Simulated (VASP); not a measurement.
Computed with PBEsol GGA, VASP's PBE PAW potentials (set 64) (plane waves; VASP). For the first row: Numerical set-up: 400 eV cut-off, 7×7×7 Γ-centred mesh, tetrahedra with Blöchl corrections, potentials Sb Te.

```csv
system,energy (eV/atom)
Sb2Te3 (tetradymite),-4.0630
Sb (a7),-4.5604
Te (trig),-3.5255
```

The references are the elements' solids at the same level; no temperature or zero-point terms are added. Without a dispersion term in the relaxation, distances and binding between the weakly bound layers, chains or molecules are unreliable, and so is what depends on them.     Spin-orbit coupling is left out, which shifts the total energies of elements as heavy as Sb and Te; much of the shift cancels in the formation energy.

Q: What is the formation energy per atom of Sb2Te3?

A: The references average (2×(-4.5604) + 3×(-3.5255))/5 = -3.9395 eV, so the formation energy is -4.0630 − (-3.9395) = -0.124 eV/atom.
